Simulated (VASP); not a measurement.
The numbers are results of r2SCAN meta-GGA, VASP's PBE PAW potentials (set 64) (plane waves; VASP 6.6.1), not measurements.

VASP ran on this input.

KPOINTS_OPT:
```
k-points along high-symmetry lines
10
Line-mode
Reciprocal
  0.000000   0.000000   0.000000 ! GAMMA
  0.000000   0.500000   0.000000 ! X

  0.000000   0.500000   0.000000 ! X
  0.500000   0.500000   0.000000 ! M

  0.500000   0.500000   0.000000 ! M
  0.000000   0.000000   0.000000 ! GAMMA

  0.000000   0.000000   0.000000 ! GAMMA
  0.500000   0.500000   0.500000 ! R

  0.500000   0.500000   0.500000 ! R
  0.000000   0.500000   0.000000 ! X

  0.500000   0.500000   0.500000 ! R
  0.500000   0.500000   0.000000 ! M
```

File KPOINTS:
```
Automatic mesh
0
Gamma
5 5 5
0 0 0
```

**POSCAR**
```
K3AuO
1
    5.2243900000     0.0000000000     0.0000000000
    0.0000000000     5.2243900000     0.0000000000
    0.0000000000     0.0000000000     5.2243900000
K Au O
3 1 1
Direct
  0.0000000000   0.5000000000   0.5000000000
  0.5000000000   0.0000000000   0.5000000000
  0.5000000000   0.5000000000   0.0000000000
  0.0000000000   0.0000000000   0.0000000000
  0.5000000000   0.5000000000   0.5000000000
```

**INCAR**
```
ALGO=Normal
EDIFF=1E-7
ENCUT=520
ISIF=2
ISMEAR=-5
LASPH=.TRUE.
LCHARG=.FALSE.
LEFG=.TRUE.
LMAXMIX=6
LMIXTAU=.TRUE.
LORBIT=11
LREAL=.FALSE.
LWAVE=.FALSE.
METAGGA=R2SCAN
NEDOS=601
NELM=100
PREC=Accurate
SYSTEM=K3AuO
```

POTCAR, in this order: K_sv Au O (PBE.64 set). Program: vasp_std.

What VASP printed:

### OUTCAR
```
 ion  position               nearest neighbor table
   1  0.000  0.500  0.500-   5 2.61   5 2.61   4 3.69   2 3.69   3 3.69   4 3.69   2 3.69   4 3.69
                             4 3.69   2 3.69   3 3.69   3 3.69   3 3.69   2 3.69
   2  0.500  0.000  0.500-   5 2.61   5 2.61   4 3.69   1 3.69   3 3.69   4 3.69   1 3.69   3 3.69
                             3 3.69   3 3.69   1 3.69   4 3.69   4 3.69   1 3.69
   3  0.500  0.500  0.000-   5 2.61   5 2.61   4 3.69   1 3.69   1 3.69   2 3.69   2 3.69   2 3.69
                             4 3.69   2 3.69   1 3.69   4 3.69   1 3.69   4 3.69
   4  0.000  0.000  0.000-   1 3.69   2 3.69   3 3.69   1 3.69   2 3.69   1 3.69   3 3.69   1 3.69
                             2 3.69   3 3.69   2 3.69   3 3.69
   5  0.500  0.500  0.500-   1 2.61   2 2.61   3 2.61   3 2.61   2 2.61   1 2.61
  LATTYP: Found a simple cubic cell.
 ALAT       =     5.2243900000
 Subroutine PRICEL returns:
 Original cell was already a primitive cell.
 Subroutine GETGRP returns: Found 48 space group operations
The static configuration has the point symmetry O_h .
The dynamic configuration has the point symmetry O_h .
 Subroutine INISYM returns: Found 48 space group operations
 Subroutine IBZKPT returns following result:
 Found     10 irreducible k-points:

 Following reciprocal coordinates:
            Coordinates               Weight
  0.000000  0.000000  0.000000      1.000000
  0.200000  0.000000  0.000000      6.000000
  0.400000  0.000000  0.000000      6.000000
  0.200000  0.200000  0.000000     12.000000
  0.400000  0.200000  0.000000     24.000000
  0.400000  0.400000  0.000000     12.000000
  0.200000  0.200000  0.200000      8.000000
  0.400000  0.200000  0.200000     24.000000
  0.400000  0.400000  0.200000     24.000000
  0.400000  0.400000  0.400000      8.000000
   k-points           NKPTS =     10   k-points in BZ     NKDIM =     10   number of bands    NBANDS=     26
   number of dos      NEDOS =    601   number of ions     NIONS =      5
   total plane-waves  NPLWV =  64000
   dimension x,y,z NGX =    40 NGY =   40 NGZ =   40
   dimension x,y,z NGXF=    80 NGYF=   80 NGZF=   80
   ions per type =               3   1   1
   PREC   = accura    normal or accurate (medium, high low for compatibility)
   ISTART =      0    job   : 0-new  1-cont  2-samecut
   ICHARG =      2    charge: 1-file 2-atom 10-const
   ISPIN  =      1    spin polarized calculation?
   LNONCOLLINEAR =      F non collinear calculations
   LSORBIT =      F    spin-orbit coupling
   INIWAV =      1    electr: 0-lowe 1-rand  2-diag
   ENCUT  =  520.0 eV  38.22 Ry    6.18 a.u.   9.71  9.71  9.71*2*pi/ulx,y,z
   NELM   =    100;   NELMIN=  2; NELMDL= -5     # of ELM steps
   EDIFF  = 0.1E-06   stopping-criterion for ELM
   LREAL  =      F    real-space projection
   NLSPLINE    = F    spline interpolate recip. space projectors
   LMAXMIX     =    6 max onsite mixed and CHGCAR
   VOSKOWN=      0    Vosko Wilk Nusair interpolation
   EDIFFG = 0.1E-05   stopping-criterion for IOM
   NSW    =      0    number of steps for IOM
   NBLOCK =      1;   KBLOCK =      1    inner block; outer block
   IBRION =     -1    ionic relax: 0-MD 1-quasi-New 2-CG
   NFREE  =      0    steps in history (QN), initial steepest desc. (CG)
   ISIF   =      2    stress and relaxation
   ISYM   =      2    0-nonsym 1-usesym 2-fastsym
   TEIN   =    0.0    initial temperature
   TEBEG  =    0.0;   TEEND  =   0.0 temperature during run
   SMASS  =  -3.00    Nose mass-parameter (am)
   PSTRESS=    0.0 pullay stress
   NELECT =      44.0000    total number of electrons
   EFERMI =   0.00;   METHOD = LEGACY
   ISMEAR =    -5;   SIGMA  =   0.20  broadening in eV -4-tet -1-fermi 0-gaus
   IALGO  =     38    algorithm
   LDIAG  =      T    sub-space diagonalisation (order eigenvalues)
   IMIX   =      4    mixing-type and parameters
     AMIX     =   0.40;   BMIX     =  1.00
     AMIX_MAG =   1.60;   BMIX_MAG =  1.00
     AMIN     =   0.10
   METAGGA = R2SCAN    functional components
   VOSKOWN =     0    Vosko Wilk Nusair interpolation
...
```

OSZICAR:
```
       N       E                     dE             d eps       ncg     rms          rms(c)
DAV:   1     0.271920628104E+03    0.27192E+03   -0.21545E+04   520   0.156E+03
DAV:   2    -0.704973697788E+02   -0.34242E+03   -0.33629E+03   714   0.422E+02
DAV:   3    -0.955725181909E+02   -0.25075E+02   -0.24981E+02   726   0.101E+02
DAV:   4    -0.979433504432E+02   -0.23708E+01   -0.23680E+01   856   0.196E+01
DAV:   5    -0.979927098832E+02   -0.49359E-01   -0.49353E-01   726   0.315E+00    0.118E+01
DAV:   6    -0.829286926608E+02    0.15064E+02   -0.26477E+01   670   0.289E+01    0.611E+00
DAV:   7    -0.781183506687E+02    0.48103E+01   -0.28943E+00   652   0.993E+00    0.442E+00
DAV:   8    -0.821911662379E+02   -0.40728E+01   -0.10958E+00   536   0.759E+00    0.165E+00
DAV:   9    -0.777872776235E+02    0.44039E+01   -0.13443E+00   536   0.693E+00    0.541E-01
DAV:  10    -0.787530490782E+02   -0.96577E+00   -0.92393E-01   528   0.613E+00    0.396E-01
DAV:  11    -0.787505279919E+02    0.25211E-02   -0.26214E-02   684   0.990E-01    0.302E-01
DAV:  12    -0.787475843914E+02    0.29436E-02   -0.13630E-02   540   0.733E-01    0.397E-01
DAV:  13    -0.787615082555E+02   -0.13924E-01   -0.60491E-02   536   0.154E+00    0.149E-01
DAV:  14    -0.787702508615E+02   -0.87426E-02   -0.43162E-03   542   0.535E-01    0.140E-01
DAV:  15    -0.787703404001E+02   -0.89539E-04   -0.36145E-04   952   0.838E-02    0.163E-01
DAV:  16    -0.787684832611E+02    0.18571E-02   -0.25538E-03   546   0.315E-01    0.105E-01
DAV:  17    -0.787707306933E+02   -0.22474E-02   -0.16209E-03   534   0.322E-01    0.272E-02
DAV:  18    -0.787707083052E+02    0.22388E-04   -0.76572E-05   812   0.445E-02    0.199E-02
DAV:  19    -0.787706898260E+02    0.18479E-04   -0.43757E-06   586   0.138E-02    0.197E-02
DAV:  20    -0.787706749163E+02    0.14910E-04   -0.17370E-06   660   0.718E-03    0.163E-02
DAV:  21    -0.787707467374E+02   -0.71821E-04   -0.94941E-05   602   0.535E-02    0.135E-02
DAV:  22    -0.787707469234E+02   -0.18598E-06   -0.26658E-06   624   0.867E-03    0.117E-02
DAV:  23    -0.787707510546E+02   -0.41312E-05   -0.90192E-07   540   0.859E-03    0.104E-02
DAV:  24    -0.787707562113E+02   -0.51566E-05   -0.10260E-05   536   0.179E-02    0.286E-03
DAV:  25    -0.787707577335E+02   -0.15223E-05   -0.11954E-06   628   0.748E-03    0.185E-03
DAV:  26    -0.787707579196E+02   -0.18604E-06   -0.75065E-08   316   0.213E-03    0.173E-03
DAV:  27    -0.787707582913E+02   -0.37174E-06   -0.29911E-07   380   0.369E-03    0.797E-04
DAV:  28    -0.787707582569E+02    0.34380E-07   -0.15039E-07   360   0.184E-03
   1 F= -.78770758E+02 E0= -.78770758E+02  d E =0.000000E+00
       N       E                     dE             ncg
       N       E                     dE             ncg
       N       E                     dE             ncg
       N       E                     dE             ncg
       N       E                     dE             ncg
       N       E                     dE             ncg
```

### OUTCAR
```
------------------------ aborting loop because EDIFF is reached ----------------------------------------
  FORCE on cell =-STRESS in cart. coord.  units (eV):
  Direction    XX          YY          ZZ          XY          YZ          ZX
  --------------------------------------------------------------------------------------
  Total        0.0430901      0.0430901      0.0430901      0.0000000      0.0000000      0.0000000
  in kB        0.4841518      0.4841518      0.4841518      0.0000000      0.0000000      0.0000000
  external PRESSURE =       0.4841518 kB  Pullay stress =       0.0000000 kB
  volume of cell :      142.60
      direct lattice vectors                 reciprocal lattice vectors
     5.224390000  0.000000000  0.000000000     0.191409906  0.000000000  0.000000000
     0.000000000  5.224390000  0.000000000     0.000000000  0.191409906  0.000000000
     0.000000000  0.000000000  5.224390000     0.000000000  0.000000000  0.191409906
 POSITION                                       TOTAL-FORCE (eV/Angst)
 -----------------------------------------------------------------------------------
      0.00000      2.61219      2.61219         0.000000      0.000000      0.000000
      2.61219      0.00000      2.61219         0.000000      0.000000      0.000000
      2.61219      2.61219      0.00000         0.000000      0.000000      0.000000
      0.00000      0.00000      0.00000         0.000000      0.000000      0.000000
      2.61219      2.61219      2.61219         0.000000      0.000000      0.000000
 -----------------------------------------------------------------------------------
    total drift:                                0.000000      0.000000     -0.000000
  FREE ENERGIE OF THE ION-ELECTRON SYSTEM (eV)
  ---------------------------------------------------
  free  energy   TOTEN  =       -78.7707582569 eV

  energy  without entropy=      -78.7707582569  energy(sigma->0) =      -78.77075826

 total charge

# of ion       s       p       d       tot
------------------------------------------
    1        1.967   5.680   0.042   7.689
    2        1.967   5.680   0.042   7.689
    3        1.967   5.680   0.042   7.689
    4        0.829   0.012   8.843   9.684
    5        1.558   3.379   0.000   4.937
--------------------------------------------------
tot          8.289  20.429   8.969  37.687
```
(Selected blocks of OUTCAR.)

The structure comes from a computed database's K3AuO entry (Pm-3m); how it stands against other phases isn't given here. The cell was not relaxed at this level.
